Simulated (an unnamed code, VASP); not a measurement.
## InF: VASP beside the unnamed code

Wanted: the spread between two codes on one cell, functional and k mesh. The cell is generated by rule, not measured, and may not be a known phase. Of the first pair: The cell is taken from a series of runs on this material, whose earlier steps may have relaxed, scaled, displaced or heated it; both programs get it as it stands.

Calculated with the unnamed code; plane waves, with VASP 6.6.1 beside it; PBEsol.

## Step 1: Set-up

The structure is hexagonal, space group P6_3/mmc (No. 194). Conventional cell: a = 4.456 Å, b = 4.456 Å, c = 5.560 Å, α = 90.00°, β = 90.00°, γ = 120.00°. In has 3 F at 2.57 Å nearest. Nearest to F lie 3 In at 2.57 Å. Farther neighbours and most contacts between anions are not listed.

Coordinates:

```cif
data_structure
_symmetry_space_group_name_H-M 'P6_3/mmc'
_symmetry_Int_Tables_number 194
_cell_length_a 4.4564
_cell_length_b 4.4564
_cell_length_c 5.5596
_cell_angle_alpha 90.000
_cell_angle_beta 90.000
_cell_angle_gamma 120.000
_cell_volume 95.62
loop_
_atom_site_label
_atom_site_type_symbol
_atom_site_symmetry_multiplicity
_atom_site_Wyckoff_symbol
_atom_site_fract_x
_atom_site_fract_y
_atom_site_fract_z
_atom_site_occupancy
In1 In 2 c 0.33333 0.66667 0.25000 1
F1 F 2 d 0.66667 0.33333 0.25000 1
```

## Step 2: VASP: relaxation of cell and atoms, PBEsol, pair 1

The relaxed volume is the usual yardstick between codes: in a stiff, nearly cubic crystal its relative difference is about their pressure difference at one cell divided by the bulk modulus.

Lines of VASP's logs that name or quote its potential files are left out.

Input file INCAR:

```
SYSTEM = InF
PREC = Accurate
ENCUT = 600
EDIFF = 1E-07
NELM = 120
ISMEAR = 0
SIGMA = 0.01
LREAL = .FALSE.
ALGO = Normal
GGA = PS
NBANDS = 26
LORBIT = 11
LWAVE = .FALSE.
LCHARG = .FALSE.
ISIF = 3
IBRION = 2
NSW = 80
EDIFFG = -0.005
LASPH = .TRUE.
GGA_COMPAT = .FALSE.
NELMIN = 4
EFERMI = MIDGAP
KPAR = 2
```

Input file POSCAR:

```
InF
1.0
    4.4563920000      0.0000030000      0.0000000000
   -2.2281990000      3.8593470000      0.0000000000
    0.0000000000      0.0000000000      5.5595880000
In F
2 2
Direct
    0.3333333334      0.6666666668      0.2500000000
    0.6666666668      0.3333333334      0.7500000000
    0.6666666668      0.3333333334      0.2500000000
    0.3333333334      0.6666666668      0.7500000000
```

Input file KPOINTS:

```
Automatic mesh
0
Gamma
10 10 4
0 0 0
```

Potentials, in the order of the species: In_d and F (PBE family, release 64).

On the command line:

```console
mpirun -np 2 vasp_std
```

Numbers of over 12 decimals in the logs are rounded to 6 here.

Log:

```text
[banner, memory and clock lines left out]
running    2 mpi-ranks, on    1 nodes
 distrk:  each k-point on    1 cores,    2 groups
 distr:  one band on    1 cores,    1 groups

 POSCAR found type information on POSCAR InF
 POSCAR found :  2 types and       4 ions
|                                                                             |
|               ----> ADVICE to this user running VASP <----                  |
|                                                                             |
|     You enforced a specific xc type in the INCAR file but a different       |
|     [... a line on the potential file left out ...]
|     I HOPE YOU KNOW WHAT YOU ARE DOING!                                     |
|                                                                             |

 LDA part: xc-table for (Slater+PW92), standard interpolation
 POSCAR, INCAR and KPOINTS ok, starting setup
 FFT: planning ... GRIDC
 FFT: planning ... GRID_SOFT
 FFT: planning ... GRID
 WAVECAR not read
 entering main loop
       N       E                     dE             d eps       ncg     rms          rms(c)
DAV:   1     0.459096432189E+03    0.45910E+03   -0.21580E+04  2184   0.206E+03
DAV:   2     0.541473930871E+02   -0.40495E+03   -0.39185E+03  2322   0.485E+02
DAV:   3    -0.141616680501E+02   -0.68309E+02   -0.66623E+02  2688   0.199E+02
DAV:   4    -0.175676531388E+02   -0.34060E+01   -0.33919E+01  2598   0.463E+01
DAV:   5    -0.176560039216E+02   -0.88351E-01   -0.88336E-01  2494   0.712E+00    0.777E+00
DAV:   6    -0.156553875975E+02    0.20006E+01   -0.80400E+00  2946   0.224E+01    0.469E+00
DAV:   7    -0.156066733080E+02    0.48714E-01   -0.75043E-01  2242   0.485E+00    0.173E+00
DAV:   8    -0.155680722865E+02    0.38601E-01   -0.58462E-02  2364   0.184E+00    0.764E-01
DAV:   9    -0.155554028061E+02    0.12669E-01   -0.24791E-02  2964   0.145E+00    0.158E-01
DAV:  10    -0.155569010581E+02   -0.14983E-02   -0.49039E-03  2652   0.441E-01    0.116E-01
DAV:  11    -0.155574244183E+02   -0.52336E-03   -0.94759E-04  2244   0.170E-01    0.671E-02
DAV:  12    -0.155574217334E+02    0.26849E-05   -0.38489E-04  2894   0.114E-01    0.493E-02
DAV:  13    -0.155574282034E+02   -0.64700E-05   -0.47970E-05  2696   0.637E-02    0.264E-02
DAV:  14    -0.155574323123E+02   -0.41089E-05   -0.17123E-05  2650   0.260E-02    0.116E-02
DAV:  15    -0.155574300289E+02    0.22834E-05   -0.51573E-06  3256   0.158E-02    0.443E-03
DAV:  16    -0.155574300625E+02   -0.33633E-07   -0.14098E-06  2206   0.672E-03    0.159E-03
DAV:  17    -0.155574300767E+02   -0.14151E-07   -0.60328E-08  1104   0.206E-03
   1 F= -.15557430E+02 E0= -.15557430E+02  d E =-.155574E+02
[...]
2 F= -.15557534E+02 E0= -.15557534E+02  d E =-.104121E-03
[...]
3 F= -.15557549E+02 E0= -.15557549E+02  d E =-.118656E-03
[...]
4 F= -.15557530E+02 E0= -.15557530E+02  d E =-.100258E-03
 curvature:   3.90 expect dE= 0.154E-03 dE for cont linesearch  0.109E-03
 ZBRENT: bracketing found
 ZBRENT: interpolating
 opt :   1.5869  next Energy=   -15.557550 (dE=-0.120E-03)
 bond charge predicted
       N       E                     dE             d eps       ncg     rms          rms(c)
DAV:   1    -0.155586197306E+02   -0.10895E-02   -0.24405E-02  2650   0.200E+00    0.229E-01
DAV:   2    -0.155576622406E+02    0.95749E-03   -0.38386E-03  2324   0.653E-01    0.634E-02
DAV:   3    -0.155575711427E+02    0.91098E-04   -0.30085E-04  2966   0.214E-01    0.267E-02
DAV:   4    -0.155575540725E+02    0.17070E-04   -0.55460E-05  2822   0.926E-02    0.137E-02
DAV:   5    -0.155575515541E+02    0.25184E-05   -0.55805E-06  2854   0.199E-02    0.587E-03
DAV:   6    -0.155575502795E+02    0.12746E-05   -0.14018E-06  2162   0.933E-03    0.123E-03
DAV:   7    -0.155575501882E+02    0.91300E-07   -0.16501E-07  1496   0.381E-03
   5 F= -.15557550E+02 E0= -.15557550E+02  d E =-.120112E-03
 curvature:  -0.06 expect dE=-0.384E-06 dE for cont linesearch -0.206E-08
 trial: gam= 0.05458 g(F)=  0.255E-43 g(S)=  0.611E-05 ort =-0.224E-05 (trialstep = 0.112E+01)
 search vector abs. value=  0.633E-05
 reached required accuracy - stopping structural energy minimisation
```

OUTCAR, selected parts (step 2):

```text
ion  position               nearest neighbor table
   1  0.333  0.667  0.250-   3 2.57   3 2.57   3 2.57   4 2.78   4 2.78   2 3.79   2 3.79   2 3.79
                             2 3.79   2 3.79   2 3.79
   2  0.667  0.333  0.750-   4 2.57   4 2.57   4 2.57   3 2.78   3 2.78   1 3.79   1 3.79   1 3.79
                             1 3.79   1 3.79   1 3.79
   3  0.667  0.333  0.250-   1 2.57   1 2.57   1 2.57   2 2.78   2 2.78
   4  0.333  0.667  0.750-   2 2.57   2 2.57   2 2.57   1 2.78   1 2.78

  LATTYP: Found a hexagonal cell.
 ALAT       =     4.4563920000
 C/A-ratio  =     1.2475536263

 Subroutine GETGRP returns: Found 24 space group operations
 (whereof 12 operations were pure point group operations)

The static configuration has the point symmetry D_3d.
 The point group associated with its full space group is D_6h.

 Found     42 irreducible k-points:

   k-points           NKPTS =     42   k-points in BZ     NKDIM =     42   number of bands    NBANDS=     26

   dimension x,y,z NGX =    36 NGY =   36 NGZ =   48
   dimension x,y,z NGXF=    72 NGYF=   72 NGZF=   96

   ENCUT  =  600.0 eV  44.10 Ry    6.64 a.u.   8.90  8.90 11.10*2*pi/ulx,y,z

   NELECT =      40.0000    total number of electrons

 k-points in reciprocal lattice and weights: Automatic mesh
   0.00000000  0.00000000  0.00000000       0.003
   0.10000000  0.00000000  0.00000000       0.015
   0.20000000  0.00000000  0.00000000       0.015
   0.30000000 -0.00000000  0.00000000       0.015
   0.40000000  0.00000000  0.00000000       0.015
   0.50000000  0.00000000  0.00000000       0.007
   0.10000000  0.10000000  0.00000000       0.015
   0.20000000  0.10000000  0.00000000       0.030
   0.30000000  0.10000000  0.00000000       0.030
[...]
0.40000000  0.20000000  0.50000000       0.015
   0.30000000  0.30000000  0.50000000       0.015

 average (electrostatic) potential at core
       1 -97.3731       2 -97.3731       3 -76.1047       4 -76.1047

 E-fermi :   3.3872

 k-point     1 :       0.0000    0.0000    0.0000
  band No.  band energies     occupation
    ...
     16      -1.5537      2.00000
     17      -1.2564      2.00000
     18      -1.2564      2.00000
     19      -1.1831      2.00000
     20       1.1969      2.00000
     21       5.5875      0.00000
     22       7.9712      0.00000
     23       7.9712      0.00000
     24       8.1129      0.00000
     25       8.1129      0.00000
    ...

 k-point     2 :       0.1000    0.0000    0.0000
  band No.  band energies     occupation
    ...
     16      -1.5875      2.00000
     17      -1.2681      2.00000
     18      -1.1978      2.00000
     19      -0.9148      2.00000
     20       1.3484      2.00000
     21       5.6390      0.00000
     22       7.2943      0.00000
     23       7.7013      0.00000
     24       8.0082      0.00000
     25       8.4966      0.00000
    ...

 k-point     3 :       0.2000    0.0000    0.0000
  band No.  band energies     occupation
    ...
     16      -1.6722      2.00000
     17      -1.3013      2.00000
     18      -1.2423      2.00000
     19      -0.3466      2.00000
     20       1.6941      2.00000
     21       5.7992      0.00000
     22       6.2812      0.00000
     23       7.4841      0.00000
     24       7.6276      0.00000
     25       9.0171      0.00000
    ...

  Total        0.0125317      0.0125317     -0.0138894     -0.0000000      0.0000000     -0.0000000
  in kB        0.2107485      0.2107485     -0.2335819     -0.0000000      0.0000000     -0.0000000
  external PRESSURE =       0.0626383 kB  Pullay stress =       0.0000000 kB

  energy-cutoff  :      600.00
  volume of cell :       95.27
      direct lattice vectors                 reciprocal lattice vectors
     4.451820866  0.000002997  0.000000000     0.224627100  0.129688748  0.000000000
    -2.225913429  3.855388284  0.000000000    -0.000000175  0.259377146  0.000000000
     0.000000000  0.000000000  5.550719766     0.000000000  0.000000000  0.180156816

 POSITION                                       TOTAL-FORCE (eV/Angst)
 -----------------------------------------------------------------------------------
     -0.00000      2.57026      1.38768        -0.000000     -0.000000      0.000000
      2.22591      1.28513      4.16304         0.000000      0.000000      0.000000
      2.22591      1.28513      1.38768        -0.000000     -0.000000     -0.000000
     -0.00000      2.57026      4.16304         0.000000      0.000000     -0.000000
 -----------------------------------------------------------------------------------
    total drift:                               -0.000000     -0.000001      0.000000

  FREE ENERGIE OF THE ION-ELECTRON SYSTEM (eV)
  ---------------------------------------------------
  free  energy   TOTEN  =       -15.5575501882 eV

  energy  without entropy=      -15.5575501882  energy(sigma->0) =      -15.55755019

 reached required accuracy - stopping structural energy minimisation

 total charge
# of ion       s       p       d       tot
------------------------------------------
    1        1.174   0.163   9.860  11.197
    2        1.174   0.163   9.860  11.197
    3        1.744   4.274   0.000   6.018
    4        1.744   4.274   0.000   6.018
--------------------------------------------------
tot          5.836   8.874  19.720  34.429

[... 3 further parts left out ...]
```

CONTCAR:

```
InF
   1.00000000000000
     4.4518208658347360    0.0000029973988080    0.0000000000000000
    -2.2259134294278526    3.8553882835470339    0.0000000000000000
     0.0000000000000000    0.0000000000000000    5.5507197664370089
  In              F
     2     2
Direct
     0.3333333333999988    0.6666666667999976    0.2500000000000000
     0.6666666667999976    0.3333333333999988    0.7500000000000000
     0.6666666667999976    0.3333333333999988    0.2500000000000000
     0.3333333333999988    0.6666666667999976    0.7500000000000000
```

The run keeps the 24 symmetry operations of its start, so it cannot find a distortion of lower symmetry.

## Step 3: unnamed code: relaxation of cell and atoms, PBEsol, pair 1

The unnamed code runs on its default PAW (the set named soft_2) files.

The same cell, functional and mesh now go to the unnamed code, which takes its cutoff from its data sets.

Input file input.yaml:

```yaml
crystal:
  lattice:
    - [4.4563920524, 3.0696e-06, 0.0]
    - [-2.2281986846, 3.8593471918, 0.0]
    - [0.0, 0.0, 5.5595883955]
  atoms:
    - { symbol: In, position: [0.3333333333, 0.6666666667, 0.25] }
    - { symbol: In, position: [0.6666666667, 0.3333333333, 0.75] }
    - { symbol: F, position: [0.6666666667, 0.3333333333, 0.25] }
    - { symbol: F, position: [0.3333333333, 0.6666666667, 0.75] }
kpoints:
  mp_grid: { grid: [10, 10, 4] }
hamiltonian:
  xc: pbesol
scf:
  occupations: { method: fixed }
output:
  forces: true
  stress: true
  eigenvalues: true
relax:
  adjacent_minimum: "off"
  f_tol: 0.001
  max_steps: 60
  cell: { stress_tol: 0.01 }
```

On the command line:

```console
dft run input.yaml --threads 4 --pin off --max-ram 7168MiB --backend cpu --events-out ev --progress --plain --runs-dir out
```

Log:

```text
Engine: dft, x86_64-unknown-linux-gnu
Pseudopotentials: kind: paw
Pseudopotential: In, paw, valence charge 13, recommended cutoff 420 eV (normal), In.paw
Pseudopotential: F, paw, valence charge 7, recommended cutoff 420 eV (normal), F.paw
Functional definition: PBEsol
  exchange = pbesol_x
  correlation = pbesol_c
Crystal: 4 atoms, lattice volume = 95.618 Å³
Basis set: ecut = 420 eV, 1873 PW (Γ), exchange–correlation on 60×60×80 points (8 copies of the dense FFT grid, shifted against one another)
Bands: 24, of which v1, the nominal top of the filled ones, is band 20 counted from 1 (19 counted from 0)
Symmetry: 24 space group operations
Space group: P63/mmc (ITA 194), of the structure as read, at distance tolerance 4.6e-5 Å
k-points: 42 of 400
Non-local potential: In, projectors of the file, l = 0: 2, l = 1: 2, l = 2: 2, l = 3: 2
Non-local potential: F, projectors of the file, l = 0: 2, l = 1: 2, l = 2: 1
PAW form: soft (Blöchl's): semilocal exchange-correlation on the pseudo side does not see the compensation charge
PAW frozen core: In, regenerated for the run's functional, and the local potential with it (the file was generated under x = pbe(κ = 0.804, μ = 0.219515), c = pbe(β = 0.066725))
PAW frozen core: F, regenerated for the run's functional, and the local potential with it (the file was generated under x = pbe(κ = 0.804, μ = 0.219515), c = pbe(β = 0.066725))
PAW one-centre angular grid: In, 590 points (default); XC on 64 Gauss nodes
PAW one-centre angular grid: F, 110 points (default); XC on 64 Gauss nodes
Initial density: superposition of atomic densities (neutral atoms: chi_scale 0, normalization atom), corrected by the library's trained network
Initial wavefunctions: pseudopotential atomic-orbital guess
Functional: x = pbesol(κ = 0.804, μ = 0.123457), c = pbesol(β = 0.046)
SCF iter   1: F=—  HF=-12651.768355 eV  |F-HF|=—  |Δ(HF+E_count)|=         —  Δρ=1.17e-2  dr2=8.94e-2  ethr=1.77e-3  ⟨swp⟩=4.2  Hψ=3465  notcnv=0  defer=78
preconditioner: auto → Resta (q_TF=auto, 2.359 Å⁻¹)  ε∞=3.9  [insulator: Δε(μ)=1.698 eV  Ē_g=14.044 eV  n_scr=22 (ndim 8)  ℏωp=24.0 eV  f_vac=0.144  ε∞_Penn≈3.9]
SCF iter   2: F=—  HF=-12651.749977 eV  |F-HF|=—  |Δ(HF+E_count)|=   1.84e-2  Δρ=4.42e-3  dr2=1.13e-2  ethr=2.24e-4  ⟨swp⟩=2.0  Hψ=2273  notcnv=0  defer=78
SCF iter   3: F=—  HF=-12651.747680 eV  |F-HF|=—  |Δ(HF+E_count)|=   2.30e-3  Δρ=8.02e-4  dr2=7.29e-4  ethr=2.82e-5  ⟨swp⟩=2.0  Hψ=1921  notcnv=0  defer=81
SCF iter   4: F=—  HF=-12651.748206 eV  |F-HF|=—  |Δ(HF+E_count)|=   5.26e-4  Δρ=2.66e-4  dr2=1.41e-4  ethr=1.82e-6  ⟨swp⟩=3.0  Hψ=1846  notcnv=0  defer=82
SCF iter   5: F=—  HF=-12651.748435 eV  |F-HF|=—  |Δ(HF+E_count)|=   2.29e-4  Δρ=6.39e-5  dr2=8.35e-6  ethr=3.52e-7  ⟨swp⟩=2.0  Hψ=1426  notcnv=0  defer=81
SCF iter   6: F=—  HF=-12651.748422 eV  |F-HF|=—  |Δ(HF+E_count)|=   1.27e-5  Δρ=1.24e-5  dr2=1.17e-7  ethr=2.09e-8  ⟨swp⟩=2.8  Hψ=1743  notcnv=0  defer=1
SCF iter   7: F=-12651.748422 eV  HF=-12651.748422 eV  |F-HF|=7.56e-9  |Δ(HF+E_count)|=   1.42e-7  Δρ=2.64e-6  dr2=6.51e-9  ethr=2.50e-10  ⟨swp⟩=6.9  Hψ=4662  notcnv=0
SCF 1 converged in 7 iterations: F = -12651.748422 eV  dr2 = 6.51e-9
  greatest PAW one-centre occupation: 0.985 electrons in one spin orbital (limit 2), on the In atom at site 1 (counted from 0), in its partial waves of l = 2
relax step   1: F+E_penalty+E_count = -12651.74842225 eV  Δ(F+E_penalty+E_count) = +0.000e0 eV  max|allowed force component| = 1.897e-16 eV/Å  Δτ_max = 0.0000 Å  P = +0.016 GPa  Ω = 95.618 Å³  (7 SCF iters, dr2 threshold 1.00e-7 eV, accepted)
[...]
relax step   2: F+E_penalty+E_count = -12651.74832412 eV  Δ(F+E_penalty+E_count) = +9.813e-5 eV  max|allowed force component| = 1.758e-16 eV/Å  Δτ_max = 0.0000 Å  P = -0.004 GPa  Ω = 95.675 Å³  energy of the carried Pulay correction = -1.020e-4 eV  (5 SCF iters, dr2 threshold 1.36e-9 eV, accepted)
[...]
relax step   3: F+E_penalty+E_count = -12651.74833511 eV  Δ(F+E_penalty+E_count) = -1.100e-5 eV  max|allowed force component| = 7.401e-17 eV/Å  Δτ_max = 0.0000 Å  P = -0.003 GPa  Ω = 95.671 Å³  energy of the carried Pulay correction = -9.246e-5 eV  (4 SCF iters, dr2 threshold 5.23e-10 eV, accepted)
[...]
relax step   4: F+E_penalty+E_count = -12651.74835770 eV  Δ(F+E_penalty+E_count) = -2.259e-5 eV  max|allowed force component| = 1.480e-16 eV/Å  Δτ_max = 0.0000 Å  P = +0.000 GPa  Ω = 95.662 Å³  energy of the carried Pulay correction = -7.102e-5 eV  (7 SCF iters, accepted)
[...]
relax step   5: F+E_penalty+E_count = -12651.74843186 eV  Δ(F+E_penalty+E_count) = -7.416e-5 eV  max|allowed force component| = 1.434e-16 eV/Å  Δτ_max = 0.0000 Å  P = +0.002 GPa  Ω = 95.662 Å³  stress off target by 3.27e-3 GPa  SCF on the basis re-selected at this cell (its energy is not comparable with the rows above)  (5 SCF iters)
basis re-selected at this cell: Δ(F+E_penalty+E_count) = -7.416e-5 eV, ΔP = +0.002 GPa vs the last step (what re-selecting the basis moved, of the pressure what is left beyond the Pulay correction that the steps carried, after the strain that the cell walked since its last selection, with what the two solves' SCF thresholds leave and, on support functions, any second-order correction that the steps lacked; it is no m [...]
SCF converged after 5 iterations
Free energy (F): -12651.748432 eV
Harris-Foulkes:  -12651.748432 eV  (|F-HF|=7.28e-12)
Internal energy: -12651.748432 eV  (E = F + TS)
E sigma→0 (E₀):  -12651.748432 eV
Fermi energy:    4.475812 eV
--- Per-component energies (eV) ---
  E_band       = -230.514179
  E_kinetic    = 888.310568
  E_local      = -3979.111211  (includes V_loc(G=0)·N_el)
  E_nonlocal   = 881.943601
  E_hartree    = 1549.019166
  E_xc         = -585.144197
  E_vxc        = -402.528548  (∫ρ·V_xc dr)
  E_paw        = -8542.832081  (= ΣΔE_a)
  E_vpaw       = -717.170985  (= ΣTr[D̂ρ^β])
  E_aug_tail   = 0.004075  (compensation charges beyond the density's cutoff)
  E_ewald      = -2864.495043
  E_core_change = 0.556690  (= ΣΔE_core)
  E_smearing   = -0.000000  (= −TS)
  E_closure    = 0.000000  (closes the sum)
  Σ components = -12651.748432   (vs F -12651.748432, Δ=0.00e0)
--- Forces (eV/Å), atoms counted from 1 ---
  atom   1  In    -0.00000000    -0.00000000     0.00000000
  atom   2  In     0.00000000     0.00000000     0.00000000
  atom   3  F      0.00000000     0.00000000     0.00000000
  atom   4  F     -0.00000000    -0.00000000     0.00000000
  max |Σ_I F_I| component: 9.25e-17 eV/Å
--- Stress (GPa, compression-positive) ---
        0.003271       0.000000       0.000000
        0.000000       0.003271       0.000000
        0.000000       0.000000      -0.001531
  P = ⅓ Tr σ = 0.0017 GPa (0.017 kbar)
--- Band table (eV; the first three rows and the last of 42) ---
  k-point 0: bands = [... 16 lower, 0.7560, 0.7560, 0.8299, 3.1902, 7.5858, 9.9567, 9.9567, 10.1029]
  k-point 1: bands = [... 16 lower, 0.7216, 0.7216, 1.6305, 3.2087, 7.8806, 9.9174, 9.9174, 10.0157]
  k-point 2: bands = [... 16 lower, 0.6255, 0.6255, 2.6853, 2.6853, 9.2902, 9.2902, 9.9044, 9.9044]
  k-point 41: bands = [... 16 lower, 0.8994, 0.8994, 4.4758, 4.4758, 6.7007, 6.7007, 7.8351, 7.8351]
--- Relaxed structure (4 steps of the walk, 4 accepted, 1 SCFs on fresh bases) ---
  F+E_penalty+E_count = -12651.74843186 eV   max|allowed force component| = 1.434e-16 eV/Å   (the final SCF, on the basis selected at the relaxed cell)
  cell:  # Å, volume = 95.6620 Å³
    - [4.458577, 3.0711328165498592e-6, 0.0]
    - [-2.229291, 3.861239, 0.0]
    - [0.0, 0.0, 5.556693]
  atoms:
    - { symbol: In, position: [0.333333, 0.666667, 0.250000] }
    - { symbol: In, position: [0.666667, 0.333333, 0.750000] }
    - { symbol: F, position: [0.666667, 0.333333, 0.250000] }
    - { symbol: F, position: [0.333333, 0.666667, 0.750000] }
```

It took 15 s on 4 threads of Intel Xeon 6975P-C (Granite Rapids), shared host.

In the SCF lines HF is the Harris–Foulkes energy and dr2 the Hartree energy of the density residual, in eV; the loop may stop once dr2 is under the threshold and the program's other checks hold. Hψ counts applications of the Hamiltonian.

[end of part 1 of 2]

[Lines on the potential files, build, host, timing and source positions are cut from VASP's logs without a mark.]

[Logs are printed without paths, hosts, clocks, repeated set-up lines and the standing remarks that a program may print on its own settings, such as how far it seeks lower states.]

[Hosts, paths, dates, database ids (printed as entryN), source tags and the programs' standing remarks are cut or masked in the printed files.]

[VASP runs that did not converge can be left out without a line of their own.]
